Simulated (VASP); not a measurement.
Computed with optB88-vdW, VASP's PBE PAW potentials (set 64) (plane waves; VASP).

Input for VASP

File KPOINTS:
```
Automatic mesh
0
Gamma
10 10 6
0 0 0
```

POSCAR:
```
MnAs
1
    1.7917940564    -3.1034778779     0.0000000000
    1.7917940564     3.1034778779     0.0000000000
    0.0000000000     0.0000000000     5.3822801377
Mn As
2 2
Direct
  0.0000000000   0.0000000000   0.5000000000
  0.0000000000   0.0000000000   0.0000000000
  0.3333330000   0.6666670000   0.2500000000
  0.6666670000   0.3333330000   0.7500000000
```

INCAR:
```
PREC=Accurate
LASPH=T   ! aspherical one-centre terms
LMAXMIX=4
IBRION=2   ! conjugate gradients
EDIFF=1E-7
NSW=30
MAGMOM=2.8 2.8 -0.1 -0.1
ALGO=Normal
SYSTEM=MnAs
NELM=100   ! most electronic steps
ENCUT=520   ! plane-wave cut-off (eV)
LORBIT=10
GGA=BO
LCHARG=F
ISIF=4
PARAM2=0.22
AGGAC=0.0
EDIFFG=-0.01
LREAL=F   ! projection in real space or not
ISMEAR=1
LUSE_VDW=T
SIGMA=0.1   ! width (eV)
ISPIN=2   ! spin-polarised
PARAM1=0.1833333333
LWAVE=F
```

POTCAR, in this order: Mn_pv As (PBE.64 set). Program: vasp_std.

The resulting files:

### OSZICAR
```
       N       E                     dE             d eps       ncg     rms          rms(c)
DAV:   1     0.364538510301E+03    0.36454E+03   -0.19910E+04  5808   0.158E+03
DAV:   2     0.597468086198E+00   -0.36394E+03   -0.35165E+03  5670   0.444E+02
DAV:   3    -0.199401827473E+02   -0.20538E+02   -0.19906E+02  6798   0.112E+02
DAV:   4    -0.203760911364E+02   -0.43591E+00   -0.43428E+00  5969   0.155E+01
DAV:   5    -0.203815821631E+02   -0.54910E-02   -0.54899E-02  6409   0.204E+00    0.177E+01
DAV:   6    -0.212760424069E+02   -0.89446E+00   -0.33921E+01  5859   0.611E+01    0.186E+01
DAV:   7    -0.181184339119E+02    0.31576E+01   -0.14152E+01  5729   0.425E+01    0.512E+00
DAV:   8    -0.181556669568E+02   -0.37233E-01   -0.79580E-01  5748   0.492E+00    0.269E+00
DAV:   9    -0.181379703798E+02    0.17697E-01   -0.10098E-01  5833   0.310E+00    0.709E-01
DAV:  10    -0.181387976741E+02   -0.82729E-03   -0.10971E-02  5778   0.774E-01    0.330E-01
DAV:  11    -0.181389023832E+02   -0.10471E-03   -0.16090E-03  6199   0.368E-01    0.986E-02
DAV:  12    -0.181389356713E+02   -0.33288E-04   -0.23348E-04  6635   0.133E-01    0.410E-02
DAV:  13    -0.181389398712E+02   -0.41999E-05   -0.20714E-05  5811   0.357E-02    0.262E-02
DAV:  14    -0.181389461891E+02   -0.63179E-05   -0.10889E-05  6208   0.313E-02    0.490E-03
DAV:  15    -0.181389464606E+02   -0.27157E-06   -0.82253E-07  5711   0.656E-03    0.195E-03
DAV:  16    -0.181389464555E+02    0.51541E-08   -0.20578E-07  4491   0.297E-03
   1 F= -.18138946E+02 E0= -.18139327E+02  d E =-.181389E+02  mag=     4.9183
       N       E                     dE             d eps       ncg     rms          rms(c)
DAV:   1    -0.181395107873E+02   -0.56433E-03   -0.15583E-02  5698   0.974E-01    0.177E-01
DAV:   2    -0.181391197845E+02    0.39100E-03   -0.75299E-04  6263   0.290E-01    0.968E-02
DAV:   3    -0.181390673815E+02    0.52403E-04   -0.40039E-04  5953   0.228E-01    0.765E-02
DAV:   4    -0.181390165637E+02    0.50818E-04   -0.13843E-04  5983   0.125E-01    0.202E-02
DAV:   5    -0.181390159956E+02    0.56814E-06   -0.81928E-06  5737   0.215E-02    0.101E-02
DAV:   6    -0.181390163159E+02   -0.32035E-06   -0.79813E-07  6211   0.874E-03    0.415E-03
DAV:   7    -0.181390170709E+02   -0.75502E-06   -0.18698E-07  4295   0.415E-03    0.182E-03
DAV:   8    -0.181390171185E+02   -0.47601E-07   -0.24783E-08  2831   0.181E-03
   2 F= -.18139017E+02 E0= -.18139410E+02  d E =-.706631E-04  mag=     4.9164
       N       E                     dE             d eps       ncg     rms          rms(c)
DAV:   1    -0.181405295711E+02   -0.15125E-02   -0.45109E-02  5700   0.166E+00    0.300E-01
DAV:   2    -0.181394132148E+02    0.11164E-02   -0.21863E-03  6260   0.495E-01    0.164E-01
DAV:   3    -0.181392518622E+02    0.16135E-03   -0.11824E-03  5944   0.391E-01    0.131E-01
DAV:   4    -0.181390981342E+02    0.15373E-03   -0.40921E-04  5986   0.216E-01    0.333E-02
DAV:   5    -0.181390974027E+02    0.73150E-06   -0.24278E-05  5729   0.367E-02    0.156E-02
DAV:   6    -0.181390973570E+02    0.45679E-07   -0.21423E-06  6392   0.142E-02    0.652E-03
DAV:   7    -0.181390985552E+02   -0.11982E-05   -0.49690E-07  4813   0.668E-03    0.291E-03
DAV:   8    -0.181390986706E+02   -0.11541E-06   -0.57695E-08  2828   0.280E-03    0.730E-04
DAV:   9    -0.181390986480E+02    0.22646E-07   -0.13155E-08  2821   0.112E-03
   3 F= -.18139099E+02 E0= -.18139500E+02  d E =-.152193E-03  mag=     4.9150
```

### OUTCAR
```
------------------------ aborting loop because EDIFF is reached ----------------------------------------
  FORCE on cell =-STRESS in cart. coord.  units (eV):
  Direction    XX          YY          ZZ          XY          YZ          ZX
  --------------------------------------------------------------------------------------
  Total        1.9028307      1.9028300      1.9026448      0.0000000      0.0000000      0.0000000
  in kB       50.9304697     50.9304526     50.9254958      0.0000000      0.0000000      0.0000000
  external PRESSURE =      50.9288060 kB  Pullay stress =       0.0000000 kB
  volume of cell :       59.86
      direct lattice vectors                 reciprocal lattice vectors
     1.794443733 -3.108067193 -0.000000000     0.278637881 -0.160871683  0.000000000
     1.794443733  3.108067193 -0.000000000     0.278637881  0.160871683  0.000000000
     0.000000000  0.000000000  5.366397017     0.000000000  0.000000000  0.186344767
 POSITION                                       TOTAL-FORCE (eV/Angst)
 -----------------------------------------------------------------------------------
      0.00000      0.00000      2.68320        -0.000000      0.000000      0.000000
      0.00000      0.00000      0.00000        -0.000000      0.000000      0.000000
      1.79444      1.03602      1.34160        -0.000000      0.000000     -0.000000
      1.79444     -1.03602      4.02480         0.000000     -0.000000      0.000000
 -----------------------------------------------------------------------------------
    total drift:                                0.000000      0.000000      0.000000
  FREE ENERGIE OF THE ION-ELECTRON SYSTEM (eV)
  ---------------------------------------------------
  free  energy   TOTEN  =       -18.1390986480 eV

  energy  without entropy=      -18.1403038273  energy(sigma->0) =      -18.13950037

 total charge

# of ion       s       p       d       tot
------------------------------------------
    1        0.307   6.295   5.215  11.817
    2        0.307   6.295   5.215  11.817
    3        1.222   1.578   0.074   2.874
    4        1.222   1.578   0.074   2.874
--------------------------------------------------
tot          3.058  15.746  10.579  29.383

 magnetization (x)

# of ion       s       p       d       tot
------------------------------------------
    1        0.027   0.022   2.449   2.498
    2        0.027   0.022   2.449   2.498
    3       -0.001  -0.094   0.006  -0.089
    4       -0.001  -0.094   0.006  -0.089
--------------------------------------------------
tot          0.051  -0.144   4.911   4.818

 reached required accuracy - stopping structural energy minimisation
```
(Selected blocks of OUTCAR.)

### CONTCAR
```
MnAs
   1.00000000000000
     1.7944437332329992   -3.1080671933506250   -0.0000000000000000
     1.7944437332329992    3.1080671933506250   -0.0000000000000000
     0.0000000000000000    0.0000000000000000    5.3663970174085840
  Mn              As
     2     2
Direct
     0.0000000000000000    0.0000000000000000    0.5000000000000000
     0.0000000000000000    0.0000000000000000    0.0000000000000000
     0.3333330000000032    0.6666669999999968    0.2500000000000000
     0.6666669999999968    0.3333330000000032    0.7500000000000000
```

The compound is MnAs in the NiAs type structure. This cell is one point of a volume scan, at 0.94 of the reference volume. Symmetry was kept, so distortions that lower it aren't found.
